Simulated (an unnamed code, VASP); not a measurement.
**Cross-check of TiO2 (1T-TiO2 monolayer) between VASP and the unnamed code**

Aim: how closely do two programs agree when they are given the same cell, functional and k mesh? The cell is taken from a series of runs on this material, whose earlier steps may have relaxed, scaled, displaced or heated it; both programs get it as it stands.

Calculated with the unnamed code; plane waves, with VASP 6.6.1 beside it; PBE with D3(BJ).

**1. Set-up**

The cell holds 3 atoms: 2 O and 1 Ti. Its edges and angles: a = 2.977 Å, b = 2.977 Å, c = 19.938 Å, α = 90.0°, β = 90.0°, γ = 120.0°. Vacuum lies along c.

As a file:

```
O Ti
1.0
     2.97748    0.00000    0.00000
    -1.48874    2.57857    0.00000
     0.00000    0.00000   19.93762
O Ti
2 1
Direct
  0.66667 0.33333 0.45141
  0.33333 0.66667 0.54859
  0.00000 0.00000 0.50000
```

**2. VASP: single point, PBE with D3(BJ)**

A single point takes one fixed geometry, so differences don't come from the geometry; what else differs is listed under the comparison.

Lines of VASP's logs that name or quote its potential files are left out.

File INCAR:

```
SYSTEM = TiO2
PREC = Accurate
ENCUT = 520
EDIFF = 1E-06
NELM = 120
ISMEAR = -1
SIGMA = 0.02585
LREAL = .FALSE.
ALGO = Normal
GGA = PE
IVDW = 12
NBANDS = 18
LASPH = .TRUE.
LORBIT = 11
LWAVE = .FALSE.
LCHARG = .FALSE.
ISIF = 2
LDIPOL = .TRUE.
IDIPOL = 3
DIPOL = 0.5 0.5 0.5
LVHAR = .TRUE.
GGA_COMPAT = .FALSE.
EFERMI = MIDGAP
NELMDL = -8
```

File POSCAR:

```
TiO2
1.0
    2.9774784755      0.0000000000      0.0000000000
   -1.4887392378      2.5785719990      0.0000000000
    0.0000000000      0.0000000000     19.9376218020
O Ti
2 1
Direct
    0.6666666667      0.3333333333      0.4514079006
    0.3333333333      0.6666666667      0.5485920994
    0.0000000000      0.0000000000      0.5000000000
```

File KPOINTS:

```
Automatic mesh
0
Gamma
18 18 1
0 0 0
```

Potentials, in the order of the species: O and Ti_sv (PBE family, release 64).

Command:

```console
> mpirun -np 1 vasp_std
```

Numbers of over 12 decimals in the logs are rounded to 6 here.

The log of the run:

```text
[banner, memory and clock lines left out]
running    1 mpi-ranks, on    1 nodes
 distrk:  each k-point on    1 cores,    1 groups
 distr:  one band on    1 cores,    1 groups

 POSCAR found type information on POSCAR O Ti
 POSCAR found :  2 types and       3 ions
 LDA part: xc-table for (Slater+PW92), standard interpolation
 POSCAR, INCAR and KPOINTS ok, starting setup
 FFT: planning ... GRIDC
 FFT: planning ... GRID_SOFT
 FFT: planning ... GRID
 WAVECAR not read
 entering main loop
       N       E                     dE             d eps       ncg     rms          rms(c)
DAV:   1     0.231795638592E+03    0.23180E+03   -0.12246E+04  1604   0.113E+03
DAV:   2     0.425953414087E+00   -0.23137E+03   -0.22568E+03  1752   0.317E+02
DAV:   3    -0.335598193501E+02   -0.33986E+02   -0.33862E+02  2054   0.122E+02
DAV:   4    -0.347733998490E+02   -0.12136E+01   -0.12122E+01  1902   0.216E+01
DAV:   5    -0.348239793975E+02   -0.50580E-01   -0.50569E-01  1956   0.355E+00
DAV:   6    -0.348257261728E+02   -0.17468E-02   -0.17467E-02  2002   0.519E-01
DAV:   7    -0.348257489164E+02   -0.22744E-04   -0.22744E-04  1942   0.679E-02
DAV:   8    -0.348257492623E+02   -0.34590E-06   -0.34586E-06  1938   0.782E-03    0.220E+01
DAV:   9    -0.272692672926E+02    0.75565E+01   -0.49760E+01  1746   0.806E+01    0.973E+00
DAV:  10    -0.267412554237E+02    0.52801E+00   -0.13317E+01  1724   0.339E+01    0.712E+00
DAV:  11    -0.265564487331E+02    0.18481E+00   -0.23032E+00  1486   0.183E+01    0.239E+00
DAV:  12    -0.265234463447E+02    0.33002E-01   -0.20760E-01  1590   0.428E+00    0.162E+00
DAV:  13    -0.265035388358E+02    0.19908E-01   -0.27610E-02  1576   0.190E+00    0.106E+00
DAV:  14    -0.264933334009E+02    0.10205E-01   -0.59461E-02  1648   0.290E+00    0.222E-01
[...]
DAV:  20    -0.264937356396E+02   -0.21321E-03   -0.25131E-05  1624   0.422E-02    0.161E-02
DAV:  21    -0.264937621636E+02   -0.26524E-04   -0.17690E-06  1480   0.101E-02    0.110E-02
DAV:  22    -0.264938001066E+02   -0.37943E-04   -0.77794E-06  1614   0.276E-02    0.486E-03
DAV:  23    -0.264938033290E+02   -0.32225E-05   -0.31217E-07  1288   0.553E-03    0.204E-03
DAV:  24    -0.264938171670E+02   -0.13838E-04   -0.13965E-06  1426   0.436E-03    0.579E-04
DAV:  25    -0.264938184145E+02   -0.12475E-05   -0.28232E-08  1204   0.155E-03    0.405E-04
DAV:  26    -0.264938220137E+02   -0.35992E-05   -0.71494E-08  1176   0.160E-03    0.651E-04
DAV:  27    -0.264938223378E+02   -0.32412E-06   -0.41917E-09  1042   0.643E-04
   1 F= -.26899071E+02 E0= -.26899071E+02  d E =0.000000E+00
```

Hardware: 1 MPI rank of AMD EPYC 9R45 (Zen 5), shared host.

From OUTCAR (step 2):

```text
ion  position               nearest neighbor table
   1  0.667  0.333  0.451-   3 1.97   3 1.97   3 1.97
   2  0.333  0.667  0.549-   3 1.97   3 1.97   3 1.97
   3  0.000  0.000  0.500-   1 1.97   2 1.97   1 1.97   2 1.97   1 1.97   2 1.97

  LATTYP: Found a hexagonal cell.
 ALAT       =     2.9774784755
 C/A-ratio  =     6.6961430506

 Subroutine GETGRP returns: Found 12 space group operations
 (whereof 12 operations were pure point group operations)

The static configuration has the point symmetry D_3d.

 Found     37 irreducible k-points:

   k-points           NKPTS =     37   k-points in BZ     NKDIM =     37   number of bands    NBANDS=     18

   dimension x,y,z NGX =    24 NGY =   24 NGZ =  150
   dimension x,y,z NGXF=    48 NGYF=   48 NGZF=  300

   ENCUT  =  520.0 eV  38.22 Ry    6.18 a.u.   5.54  5.54 37.07*2*pi/ulx,y,z

   NELECT =      24.0000    total number of electrons

 k-points in reciprocal lattice and weights: Automatic mesh
   0.00000000  0.00000000  0.00000000       0.003
   0.05555556  0.00000000  0.00000000       0.019
   0.11111111  0.00000000  0.00000000       0.019
   0.16666667  0.00000000  0.00000000       0.019
   0.22222222  0.00000000  0.00000000       0.019
   0.27777778  0.00000000  0.00000000       0.019
   0.33333333  0.00000000  0.00000000       0.019
   0.38888889  0.00000000  0.00000000       0.019
   0.44444444  0.00000000  0.00000000       0.019
[...]
0.33333333  0.27777778  0.00000000       0.037
   0.33333333  0.33333333  0.00000000       0.006

 dipolmoment           0.000000      0.000000      0.000000 electrons x Angstroem

 average (electrostatic) potential at core
       1 -79.3411       2 -79.3411       3 -86.2059

 E-fermi :  -4.4261

 k-point     1 :       0.0000    0.0000    0.0000
  band No.  band energies     occupation
    ...
      8      -9.3979      2.00000
      9      -9.3979      2.00000
     10      -6.4388      2.00000
     11      -5.9547      2.00000
     12      -5.9547      2.00000
     13      -3.0656      0.00000
     14      -3.0656      0.00000
     15      -1.3524      0.00000
     16       1.1278      0.00000
     17       1.1278      0.00000
    ...

 k-point     2 :       0.0556    0.0000    0.0000
  band No.  band energies     occupation
    ...
      8      -9.3961      2.00000
      9      -9.3655      2.00000
     10      -6.3773      2.00000
     11      -6.1126      2.00000
     12      -6.0278      2.00000
     13      -3.0169      0.00000
     14      -2.9864      0.00000
     15      -1.3639      0.00000
     16       1.0078      0.00000
     17       1.1078      0.00000
    ...

 k-point     3 :       0.1111    0.0000    0.0000
  band No.  band energies     occupation
    ...
      8      -9.2723      2.00000
      9      -9.2673      2.00000
     10      -6.5750      2.00000
     11      -6.2148      2.00000
     12      -6.1683      2.00000
     13      -2.9094      0.00000
     14      -2.7841      0.00000
     15      -1.4011      0.00000
     16       0.7312      0.00000
     17       1.0550      0.00000
    ...

 Edisp (eV)   -0.40525

  Total       0.16802     0.16802     0.06477    -0.00000     0.00000    -0.00000
  in kB       1.75865     1.75865     0.67789    -0.00000     0.00000    -0.00000
  external pressure =        1.40 kB  Pullay stress =        0.00 kB

  energy-cutoff  :      520.00
  volume of cell :      153.07
      direct lattice vectors                 reciprocal lattice vectors
     2.977478475  0.000000000  0.000000000     0.335854653  0.193905774  0.000000000
    -1.488739238  2.578571999  0.000000000     0.000000000  0.387811549  0.000000000
     0.000000000  0.000000000 19.937621802     0.000000000  0.000000000  0.050156433

 POSITION                                       TOTAL-FORCE (eV/Angst)
 -----------------------------------------------------------------------------------
      1.48874      0.85952      9.00000         0.000000      0.000000     -0.060546
     -0.00000      1.71905     10.93762        -0.000000      0.000000      0.060546
      0.00000      0.00000      9.96881        -0.000000      0.000000      0.000000
 -----------------------------------------------------------------------------------
    total drift:                               -0.000000     -0.000000      0.000000

  FREE ENERGIE OF THE ION-ELECTRON SYSTEM (eV)
  ---------------------------------------------------
  free  energy   TOTEN  =       -26.8990711720 eV

  energy  without entropy=      -26.8990711720  energy(sigma->0) =      -26.89907117

 vacuum level on the upper side and lower side of the slab         2.544         2.544

 total charge
# of ion       s       p       d       tot
------------------------------------------
    1        1.578   3.461   0.000   5.039
    2        1.578   3.461   0.000   5.039
    3        2.215   6.295   1.761  10.271
--------------------------------------------------
tot          5.371  13.217   1.761  20.349

[... 3 further parts left out ...]
```

This run has no spin polarisation, so a moment on Ti, if there is one, isn't seen.

**3. The unnamed code: single point, PBE with D3(BJ)**

The unnamed code runs on its default PAW (the set named soft_2) files.

The same cell, functional, mesh and smearing now go to the unnamed code, which takes its cutoff from its data sets.

File input.yaml:

```yaml
crystal:
  lattice:
    - [2.9774784755, 0.0, 0.0]
    - [-1.4887392378, 2.578571999, 0.0]
    - [0.0, 0.0, 19.937621802]
  atoms:
    - { symbol: O, position: [0.6666666667, 0.3333333333, 0.4514079006] }
    - { symbol: Ti, position: [0.0, 0.0, 0.5] }
    - { symbol: O, position: [0.3333333333, 0.6666666667, 0.5485920994] }
kpoints:
  mp_grid: { grid: [18, 18, 1] }
  band_path:
    path: [[0, 0, 0], [0.5, 0, 0], [0.33333333, 0.33333333, 0], [0, 0, 0]]
    npoints: 16
hamiltonian:
  xc: pbe
  dispersion: d3bj
scf:
  occupations: { method: fermi_dirac, width: 0.02585 }
  convergence: { dr2_threshold: 1.0e-10 }
efield:
  axis: 3
  dipole_correction: true
  ramp_position: 0.97
  ramp_width: 0.06
  amplitude: 0
output:
  dos: { projected: true, e_range: [-6, 5] }
  write_potential: true
  write_density: true
  volumetric_format: npy
  elf: true
```

Command:

```console
> dft run input.yaml --threads 2 --pin off --max-ram 3072MiB --backend cpu --events-out ev --progress --plain --runs-dir out
```

The log of the run:

```text
Engine: dft, aarch64-unknown-linux-gnu
Pseudopotentials: kind: paw
Pseudopotential: O, paw, valence charge 6, recommended cutoff 420 eV (normal), O.paw
Pseudopotential: Ti, paw, valence charge 12, recommended cutoff 420 eV (normal), Ti.paw
Functional definition: PBE
  parameter kappa = 0.804
  parameter beta = 0.066725
  exchange = pbe_x(kappa = kappa, mu = beta*pi^2/3)
  correlation = pbe_c(beta = beta)
Crystal: 3 atoms, lattice volume = 153.074 Å³
Basis set: ecut = 420 eV, 2923 PW (Γ)
Bands: 16, of which v1, the nominal top of the filled ones, is band 12 counted from 1 (11 counted from 0)
Symmetry: 6 space group operations
k-points: 37 of 324 (time reversal used)
Non-local potential: O, projectors of the file, l = 0: 2, l = 1: 2, l = 2: 1
Non-local potential: Ti, projectors of the file, l = 0: 3, l = 1: 2, l = 2: 3, l = 3: 1
PAW form: soft (Blöchl's): semilocal exchange-correlation on the pseudo side does not see the compensation charge
PAW one-centre angular grid: O, 110 points (default); XC on 64 Gauss nodes
PAW one-centre angular grid: Ti, 590 points (default); XC on 64 Gauss nodes
Initial density: superposition of atomic densities (neutral atoms: chi_scale 0, normalization atom), corrected by the library's trained network
Initial wavefunctions: pseudopotential atomic-orbital guess
Functional: x = pbe(κ = 0.804, μ = 0.219515), c = pbe(β = 0.066725)
SCF iter   1: F=—  HF=-3638.722580 eV  |F-HF|=—  |Δ(HF+E_count)|=         —  Δρ=2.64e-3  dr2=4.57e-3  ethr=1.77e-3  p=0.000 e·Å  D=8.26e-14 V/Å  ΔV_dip=-0.00 eV  dr2_dipole=1.29e-8  V_vac-E_F(+/−)=6.78/6.78 eV  ⟨swp⟩=7.5  Hψ=3539  notcnv=0
efield: sawtooth ramp at fractional position 0.9700 (set: `efield.ramp_position`, or a place that a band, a saddle search or an elastic batch's reference lends), width 0.0600; the density the first Hamiltonian is built on has a dipole p = 0.000 e·Å; the dipole correction subtracts the counter field D = 8.26e-14 V/Å, which shifts the + side's vacuum level by -0.00 eV against the − side's; the planar-averaged density in the ramp window peaks in size at 2.9e-6 e/Å³
preconditioner: auto → none  [insulator: Δε(μ)=2.728 eV  Ē_g=9.969 eV  σ=0.026 eV  W_gap=1.00  n_scr=12 (ndim 8)  ℏωp=12.0 eV  f_vac=0.759  D(μ)=0.00/eV (n_scr^D=0)  ε∞_Penn≈2.5]
SCF iter   2: F=—  HF=-3638.723042 eV  |F-HF|=—  |Δ(HF+E_count)|=   4.61e-4  Δρ=2.34e-3  dr2=7.58e-3  ethr=1.91e-5  p=0.000 e·Å  D=8.73e-5 V/Å  ΔV_dip=-0.00 eV  dr2_dipole=1.51e-7  V_vac-E_F(+/−)=6.83/6.83 eV  ⟨swp⟩=3.8  Hψ=1821  notcnv=0
SCF iter   3: F=—  HF=-3638.722182 eV  |F-HF|=—  |Δ(HF+E_count)|=   8.59e-4  Δρ=1.26e-3  dr2=1.98e-3  ethr=1.91e-5  p=-0.000 e·Å  D=-7.73e-5 V/Å  ΔV_dip=0.00 eV  dr2_dipole=1.52e-7  V_vac-E_F(+/−)=6.88/6.88 eV  ⟨swp⟩=2.2  Hψ=1031  notcnv=0
SCF iter   4: F=—  HF=-3638.722095 eV  |F-HF|=—  |Δ(HF+E_count)|=   8.72e-5  Δρ=5.14e-4  dr2=3.29e-4  ethr=8.23e-6  p=0.000 e·Å  D=1.24e-4 V/Å  ΔV_dip=-0.00 eV  dr2_dipole=4.26e-7  V_vac-E_F(+/−)=6.90/6.90 eV  ⟨swp⟩=1.6  Hψ=694  notcnv=0
SCF iter   5: F=—  HF=-3638.722151 eV  |F-HF|=—  |Δ(HF+E_count)|=   5.61e-5  Δρ=2.14e-4  dr2=1.22e-4  ethr=1.37e-6  p=-0.001 e·Å  D=-6.69e-4 V/Å  ΔV_dip=0.01 eV  dr2_dipole=1.15e-5  V_vac-E_F(+/−)=6.92/6.91 eV  ⟨swp⟩=2.0  Hψ=770  notcnv=0
SCF iter   6: F=—  HF=-3638.722144 eV  |F-HF|=—  |Δ(HF+E_count)|=   7.06e-6  Δρ=2.79e-5  dr2=6.64e-7  ethr=5.08e-7  p=-0.000 e·Å  D=-5.51e-6 V/Å  ΔV_dip=0.00 eV  dr2_dipole=8.80e-12  V_vac-E_F(+/−)=6.92/6.92 eV  ⟨swp⟩=2.2  Hψ=800  notcnv=0
SCF iter   7: F=—  HF=-3638.722147 eV  |F-HF|=—  |Δ(HF+E_count)|=   3.37e-6  Δρ=9.30e-6  dr2=7.55e-8  ethr=2.76e-9  p=-0.000 e·Å  D=-8.74e-6 V/Å  ΔV_dip=0.00 eV  dr2_dipole=2.12e-9  V_vac-E_F(+/−)=6.92/6.92 eV  ⟨swp⟩=3.4  Hψ=1254  notcnv=0
SCF iter   8: F=—  HF=-3638.722147 eV  |F-HF|=—  |Δ(HF+E_count)|=   1.32e-7  Δρ=2.14e-6  dr2=3.60e-9  ethr=3.15e-10  p=0.000 e·Å  D=2.54e-6 V/Å  ΔV_dip=-0.00 eV  dr2_dipole=3.21e-11  V_vac-E_F(+/−)=6.92/6.92 eV  ⟨swp⟩=2.1  Hψ=850  notcnv=0
SCF iter   9: F=—  HF=-3638.722147 eV  |F-HF|=—  |Δ(HF+E_count)|=   9.53e-9  Δρ=6.03e-7  dr2=3.35e-10  ethr=1.50e-11  p=-0.000 e·Å  D=-9.60e-8 V/Å  ΔV_dip=0.00 eV  dr2_dipole=2.24e-12  V_vac-E_F(+/−)=6.92/6.92 eV  ⟨swp⟩=2.2  Hψ=1008  notcnv=0
SCF iter  10: F=-3638.722147 eV  HF=-3638.722147 eV  |F-HF|=1.73e-11  |Δ(HF+E_count)|=  2.14e-10  Δρ=1.33e-7  dr2=1.83e-11  ethr=1.00e-12  p=0.000 e·Å  D=7.07e-7 V/Å  ΔV_dip=-0.00 eV  dr2_dipole=1.19e-12  V_vac-E_F(+/−)=6.92/6.92 eV  ⟨swp⟩=3.9  Hψ=1931  notcnv=0
SCF 1 converged in 10 iterations: F = -3638.722147 eV  dr2 = 1.83e-11
  greatest PAW one-centre occupation: 0.999 electrons in one spin orbital (limit 2), on the Ti atom at site 1 (counted from 0), in its partial waves of l = 0
NSCF: frozen V_eff on 49 k-points
efield: sawtooth ramp at fractional position 0.9700 (kept from the solve that this one continues, or follows in the run), width 0.0600; the density the first Hamiltonian is built on has a dipole p = 0.000 e·Å; the dipole correction subtracts the counter field D = 7.07e-7 V/Å, which shifts the + side's vacuum level by -0.00 eV against the − side's; the planar-averaged density in the ramp window peaks in size at 2.4e-6 e/Å³
WARN: The output density's exchange-correlation potential varies sharply where the density is thin. Do not read a vacuum level from v_tot or v_xc, or from such a field of the output density. On a cell that repeats whose density bears no net charge and no dipole along the vacuum's axis use v_es (v_loc + v_h of the components); under efield.dipole_correction with no amplitude use v_es + v_field, which holds any externa [...]
SCF converged after 10 iterations
Free energy (F): -3638.722147 eV
Harris-Foulkes:  -3638.722147 eV  (|F-HF|=1.73e-11)
Internal energy: -3638.722147 eV  (E = F + TS)
E sigma→0 (E₀):  -3638.722147 eV
Fermi energy:    -3.505403 eV
Dipole field:    D = -0.000001 V/Å  (p = -0.000001 e·Å, saw-weighted, corrected)
Work function:   Φ+ = 6.9213 eV   Φ− = 6.9213 eV
Levels:          The Fermi level and band energies are counted from a zero that moves with the ramp; work functions are not
--- Per-component energies (eV) ---
  E_band       = -516.454633
  E_kinetic    = 622.594777
  E_local      = -18013.364242  (includes V_loc(G=0)·N_el)
  E_nonlocal   = 98.358582
  E_hartree    = 8662.710507
  E_xc         = -246.201346
  E_vxc        = -311.754321  (∫ρ·V_xc dr)
  E_paw        = -1360.781568  (= ΣΔE_a)
  E_vpaw       = -237.715625  (= ΣTr[D̂ρ^β])
  E_aug_tail   = 0.005127  (compensation charges beyond the density's cutoff)
  E_efield     = 0.000000  (sawtooth field / dipole correction)
  E_vefield    = 0.000000  (∫n·V_field dr)
  E_ewald      = 6598.361297
  E_disp       = -0.405281  (pairwise vdW)
  E_smearing   = -0.000000  (= −TS)
  E_closure    = 0.000000  (closes the sum)
  Σ components = -3638.722147   (vs F -3638.722147, Δ=0.00e0)
--- Band table (eV; the first three rows and the last of 37) ---
  k-point 0: bands = [... 8 lower, -8.5107, -5.5525, -5.0688, -5.0688, -2.1587, -2.1587, -0.4464, 2.0373]
  k-point 1: bands = [... 8 lower, -8.4782, -5.4910, -5.2263, -5.1416, -2.1105, -2.0798, -0.4579, 1.9161]
  k-point 2: bands = [... 8 lower, -8.3851, -5.6876, -5.3284, -5.2829, -2.0038, -1.8782, -0.4949, 1.6383]
  k-point 36: bands = [... 8 lower, -7.6632, -6.3483, -6.3483, -5.9740, -1.9319, -0.8720, -0.8720, 1.4623]
```

Wall time 10 s (2 threads of Arm Neoverse V1, shared host); peak memory 0.4 GiB.

**4. Differences**

Known differences besides the potentials themselves: the cutoff is 420 eV in the unnamed code and 520 eV in VASP. Total energies have different zeros and are not compared.

The two programs side by side:

| quantity | unnamed code | VASP | difference |
| --- | --- | --- | --- |
| gap on the k mesh (eV) | 2.746 | 2.721 | +0.025 |

A gap on the mesh is an upper bound, since the band edges may lie between its points. Where the cell holds vacuum, a pressure given here is an average over it and none of the material.

**5. Results**

* difference in gap on the k mesh (single point, PBE with D3(BJ)): 0.025 eV

What this shows: The difference in gap on the k mesh is 0.025 eV (single point, PBE with D3(BJ)), within the 0.08 eV picked in this series as the mark of a large difference. Such differences can come from data sets, numerical settings and the points named under the comparisons, not from the functional's error against experiment.

[Lines on the potential files, build, host, timing and source positions are cut from VASP's logs without a mark.]

[Logs are printed without paths, hosts, clocks, repeated set-up lines and the standing remarks that a program may print on its own settings, such as how far it seeks lower states.]

[Hosts, paths, dates, database ids (printed as entryN), source tags and the programs' standing remarks are cut or masked in the printed files.]

[VASP runs that did not converge can be left out without a line of their own.]
